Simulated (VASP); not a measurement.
Computed with PBEsol GGA with spin-orbit coupling, VASP's PBE PAW potentials (set 64) (plane waves; VASP 6.6.1).

VASP ran on this input.

INCAR:
```
! general
SYSTEM         =  CrHgF6
PREC           =  Accurate
ENCUT          =  400
LREAL          =  F
LASPH          =  T

! electronic loop
EDIFF          =  1E-6
NELM           =  100
ALGO           =  Normal
LMAXMIX        =  6

! smearing
ISMEAR         =  0
SIGMA          =  0.1

! functional
GGA            =  PS
GGA_COMPAT     =  F

! spin
MAGMOM         =  20*0.0 3.0 3*0.0
LSORBIT        =  T
LNONCOLLINEAR  =  T

! ions
ISIF           =  2

! output
LWAVE          =  F
LCHARG         =  F
LORBIT         =  11
```

**POSCAR**
```
CrHgF6
1
    2.6229720000     1.5143730000     4.8643650000
   -2.6229720000     1.5143730000     4.8643650000
    0.0000000000    -3.0287470000     4.8643650000
F Cr Hg
6 1 1
Direct
  0.2385000000   0.6185000000   0.9285000000
  0.9285000000   0.2385000000   0.6185000000
  0.6185000000   0.9285000000   0.2385000000
  0.7615000000   0.3815000000   0.0715000000
  0.0715000000   0.7615000000   0.3815000000
  0.3815000000   0.0715000000   0.7615000000
  0.0000000000   0.0000000000   0.0000000000
  0.5000000000   0.5000000000   0.5000000000
```

**KPOINTS**
```
Automatic mesh
0
Gamma
3 3 3
0 0 0
```

POTCAR, in this order: F Cr_pv Hg (PBE.64 set). Program: vasp_ncl.

The resulting files:

**OUTCAR**
```
 ion  position               nearest neighbor table
   1  0.239  0.618  0.928-   7 1.93   8 2.28
   2  0.928  0.239  0.618-   7 1.93   8 2.28
   3  0.618  0.928  0.239-   7 1.93   8 2.28
   4  0.761  0.382  0.072-   7 1.93   8 2.28
   5  0.072  0.761  0.382-   7 1.93   8 2.28
   6  0.382  0.072  0.761-   7 1.93   8 2.28
   7  0.000  0.000  0.000-   3 1.93   6 1.93   5 1.93   2 1.93   1 1.93   4 1.93
   8  0.500  0.500  0.500-   3 2.28   6 2.28   4 2.28   1 2.28   5 2.28   2 2.28
  LATTYP: Found a trigonal (rhomboedric) cell.
 ALAT       =     5.7302141800
 COS(alpha) =     0.5809405924
 Subroutine PRICEL returns:
 Original cell was already a primitive cell.
 Subroutine GETGRP returns: Found  6 space group operations
The static configuration has the point symmetry S_6 .
The dynamic configuration has the point symmetry S_6 .
The overall configuration has the point symmetry S_6 .
 Subroutine INISYM returns: Found  6 space group operations
 Subroutine IBZKPT returns following result:
 Found      6 irreducible k-points:

 Following reciprocal coordinates:
            Coordinates               Weight
  0.000000  0.000000  0.000000      1.000000
...
```

OSZICAR:
```
       N       E                     dE             d eps       ncg     rms          rms(c)
DAV:   1     0.608847109435E+03    0.60885E+03   -0.32330E+04  1032   0.133E+03
DAV:   2     0.500635399026E+01   -0.60384E+03   -0.57006E+03  1076   0.404E+02
DAV:   3    -0.480370287627E+02   -0.53043E+02   -0.52227E+02  1088   0.132E+02
DAV:   4    -0.490087679349E+02   -0.97174E+00   -0.96357E+00  1072   0.185E+01
DAV:   5    -0.490345115314E+02   -0.25744E-01   -0.25724E-01  1392   0.261E+00    0.364E+01
DAV:   6    -0.853637357841E+02   -0.36329E+02   -0.24703E+02  1168   0.840E+01    0.104E+02
DAV:   7    -0.382770916852E+02    0.47087E+02   -0.64235E+01  1226   0.836E+01    0.191E+01
DAV:   8    -0.378747282935E+02    0.40236E+00   -0.79398E+00  1160   0.264E+01    0.131E+01
DAV:   9    -0.383969403866E+02   -0.52221E+00   -0.11979E+00  1088   0.107E+01    0.561E+00
DAV:  10    -0.383729576674E+02    0.23983E-01   -0.54333E-01  1122   0.652E+00    0.439E+00
DAV:  11    -0.384565640971E+02   -0.83606E-01   -0.20026E-01  1072   0.439E+00    0.305E+00
DAV:  12    -0.384575634114E+02   -0.99931E-03   -0.14220E-02  1070   0.759E-01    0.232E+00
DAV:  13    -0.384629283899E+02   -0.53650E-02   -0.13233E-02  1138   0.688E-01    0.124E+00
DAV:  14    -0.384684307650E+02   -0.55024E-02   -0.17199E-02  1124   0.101E+00    0.850E-01
DAV:  15    -0.384693531704E+02   -0.92241E-03   -0.27999E-03  1066   0.403E-01    0.447E-01
DAV:  16    -0.384689645344E+02    0.38864E-03   -0.13851E-03  1178   0.299E-01    0.296E-01
DAV:  17    -0.384692275379E+02   -0.26300E-03   -0.84520E-04  1046   0.242E-01    0.154E-01
DAV:  18    -0.384692745214E+02   -0.46984E-04   -0.62980E-04   996   0.179E-01    0.104E-01
DAV:  19    -0.384692397267E+02    0.34795E-04   -0.53209E-04   994   0.148E-01    0.836E-02
DAV:  20    -0.384692262910E+02    0.13436E-04   -0.35577E-04  1002   0.123E-01    0.614E-02
DAV:  21    -0.384692317053E+02   -0.54143E-05   -0.26725E-04  1018   0.112E-01    0.370E-02
DAV:  22    -0.384692285693E+02    0.31360E-05   -0.19159E-04   986   0.908E-02    0.273E-02
DAV:  23    -0.384692328757E+02   -0.43064E-05   -0.17575E-04   984   0.863E-02    0.220E-02
DAV:  24    -0.384692265152E+02    0.63605E-05   -0.76614E-05   996   0.573E-02    0.136E-02
DAV:  25    -0.384692247114E+02    0.18038E-05   -0.48902E-05   984   0.465E-02    0.888E-03
DAV:  26    -0.384692236241E+02    0.10873E-05   -0.30491E-05   996   0.371E-02    0.503E-03
DAV:  27    -0.384692235380E+02    0.86179E-07   -0.14551E-05   978   0.263E-02    0.239E-03
DAV:  28    -0.384692234892E+02    0.48738E-07   -0.10525E-05   944   0.222E-02    0.208E-03
DAV:  29    -0.384692229580E+02    0.53125E-06   -0.75136E-06   944   0.185E-02
   1 F= -.38469223E+02 E0= -.38446968E+02  d E =-.445093E-01  mag=     0.0000     0.0000    -2.0024
```

**OUTCAR**
```
------------------------ aborting loop because EDIFF is reached ----------------------------------------
  FORCE on cell =-STRESS in cart. coord.  units (eV):
  Direction    XX          YY          ZZ          XY          YZ          ZX
  --------------------------------------------------------------------------------------
  Total      -14.4094741    -14.4094692    -11.8299267     -0.0000009      0.0000008      0.0000000
  in kB     -199.1382562   -199.1381887   -163.4890325     -0.0000123      0.0000112      0.0000000
  external PRESSURE =    -187.2551591 kB  Pullay stress =       0.0000000 kB
  volume of cell :      115.93
      direct lattice vectors                 reciprocal lattice vectors
     2.622972000  1.514373000  4.864365000     0.190623461  0.110056525  0.068525567
    -2.622972000  1.514373000  4.864365000    -0.190623461  0.110056525  0.068525567
     0.000000000 -3.028747000  4.864365000     0.000000000 -0.220113050  0.068525544
 POSITION                                       TOTAL-FORCE (eV/Angst)
 -----------------------------------------------------------------------------------
     -0.99673     -1.51437      8.68532        -1.543476     -0.019323      0.605934
      1.80985     -0.10601      8.68532         0.788472     -1.327027      0.605934
     -0.81312      1.62038      8.68532         0.755003      1.346351      0.605934
      0.99673      1.51437      5.90777         1.543476      0.019323     -0.605934
     -1.80985      0.10601      5.90777        -0.788472      1.327027     -0.605934
      0.81312     -1.62038      5.90777        -0.755003     -1.346351     -0.605934
      0.00000      0.00000      0.00000         0.000000      0.000000     -0.000000
      0.00000     -0.00000      7.29655         0.000000      0.000000      0.000000
 -----------------------------------------------------------------------------------
    total drift:                               -0.000000      0.000000      0.000000
  FREE ENERGIE OF THE ION-ELECTRON SYSTEM (eV)
  ---------------------------------------------------
  free  energy   TOTEN  =       -38.4692229580 eV

  energy  without entropy=      -38.4247136597  energy(sigma->0) =      -38.44696831

 total charge

# of ion       s       p       d       tot
------------------------------------------
    1        1.776   4.300   0.000   6.076
    2        1.776   4.300   0.000   6.076
    3        1.776   4.300   0.000   6.076
    4        1.776   4.300   0.000   6.076
    5        1.776   4.300   0.000   6.076
    6        1.776   4.300   0.000   6.076
    7        0.290   6.338   3.794  10.422
    8        0.388   0.245   9.547  10.180
--------------------------------------------------
tot         11.332  32.383  13.341  57.056

 magnetization (x)

# of ion       s       p       d       tot
------------------------------------------
    1       -0.000   0.000   0.000   0.000
    2       -0.000   0.000   0.000   0.000
    3        0.000  -0.000   0.000  -0.000
    4       -0.000   0.000   0.000   0.000
    5       -0.000   0.000   0.000   0.000
    6        0.000  -0.000   0.000  -0.000
    7        0.000   0.000   0.000   0.000
    8        0.000   0.000   0.000   0.000
--------------------------------------------------
tot          0.000   0.000   0.000   0.000

 magnetization (y)

# of ion       s       p       d       tot
------------------------------------------
    1        0.000  -0.000   0.000  -0.000
    2       -0.000   0.000   0.000   0.000
    3        0.000  -0.000   0.000  -0.000
    4        0.000  -0.000   0.000  -0.000
    5       -0.000   0.000   0.000   0.000
    6        0.000  -0.000   0.000  -0.000
    7        0.000   0.000   0.000   0.000
    8        0.000   0.000  -0.000  -0.000
--------------------------------------------------
tot          0.000  -0.000   0.000   0.000

 magnetization (z)

# of ion       s       p       d       tot
------------------------------------------
    1       -0.000   0.018   0.000   0.018
    2       -0.000   0.018   0.000   0.018
    3       -0.000   0.018   0.000   0.018
    4       -0.000   0.018   0.000   0.018
    5       -0.000   0.018   0.000   0.018
    6       -0.000   0.018   0.000   0.018
    7       -0.013  -0.017  -2.029  -2.058
    8       -0.013  -0.002   0.030   0.015
--------------------------------------------------
tot         -0.027   0.090  -1.998  -1.935

 Ion:    1  E_soc:     -0.0005610

 Ion:    2  E_soc:     -0.0005610

 Ion:    3  E_soc:     -0.0005610

 Ion:    4  E_soc:     -0.0005610

 Ion:    5  E_soc:     -0.0005610

 Ion:    6  E_soc:     -0.0005610

 Ion:    7  E_soc:     -0.0218151

 Ion:    8  E_soc:     -0.4551454
```
(Selected blocks of OUTCAR.)

OUTCAR:
```
 val. band max:       -1.2043557555   @ k =   0.3333   0.3333   0.3333

 cond. band min:      -1.1870112489   @ k =  -0.3333   0.3333   0.0000


 Fermi energy:        -1.2038235109

 k-point     1 :       0.0000    0.0000    0.0000
  band No.  band energies     occupation
      1     -46.3164      1.00000
      2     -45.9669      1.00000
      3     -45.5463      1.00000
      4     -43.9264      1.00000
      5     -43.4805      1.00000
      6     -43.3672      1.00000
      7     -23.2051      1.00000
      8     -23.1871      1.00000
      9     -22.6800      1.00000
     10     -22.6799      1.00000
     11     -22.6544      1.00000
     12     -22.6543      1.00000
     13     -22.5705      1.00000
     14     -22.5576      1.00000
     15     -22.5567      1.00000
     16     -22.5415      1.00000
     17     -22.5353      1.00000
     18     -22.5275      1.00000
     19      -7.5631      1.00000
     20      -7.5195      1.00000
     21      -7.5010      1.00000
     22      -7.4555      1.00000
     23      -6.9404      1.00000
     24      -6.8842      1.00000
     25      -6.4483      1.00000
     26      -6.3986      1.00000
     27      -6.3198      1.00000
     28      -6.2750      1.00000
     29      -5.9498      1.00000
     30      -5.8904      1.00000
     31      -5.5309      1.00000
     32      -5.5299      1.00000
     33      -5.4586      1.00000
     34      -5.4573      1.00000
     35      -5.0078      1.00000
     36      -4.9959      1.00000
     37      -4.9847      1.00000
     38      -4.9091      1.00000
     39      -4.8042      1.00000
     40      -4.7840      1.00000
     41      -4.3540      1.00000
     42      -4.3355      1.00000
     43      -4.3230      1.00000
     44      -4.2496      1.00000
     45      -4.1547      1.00000
     46      -3.9637      1.00000
     47      -3.9535      1.00000
     48      -3.7880      1.00000
     49      -3.6407      1.00000
     50      -3.6050      1.00000
     51      -3.5288      1.00000
...
```

At this cut-off the stress carries a Pulay error, which pulls relaxed volumes low.

The structure comes from a measured CrHgF6 entry of the Crystallography Open Database, whose conditions weren't checked. The cell was scaled from that entry and not relaxed. It is stretched, as the large negative pressure shows, so the stress, forces and bond lengths are not those of CrHgF6 at equilibrium. The k-mesh is coarse (spacing up to 0.48 per Å, 2π included), so the numbers may not be converged in it. The run is one of a series of settings (GGA_COMPAT = .FALSE., ISPIN removed, LNONCOLLINEAR = .TRUE., LSORBIT = .TRUE., MAGMOM = 0.0 0.0 0.0 0.0 0.0 0.0 0.0 0.0 0.0 0.0 0.0 0.0 0.0 0.0 0.0 0.0 0.0 0.0 0.0 0.0 3.0 0.0 0.0 0.0, program vasp_ncl against the base run), some of them coarse on purpose.
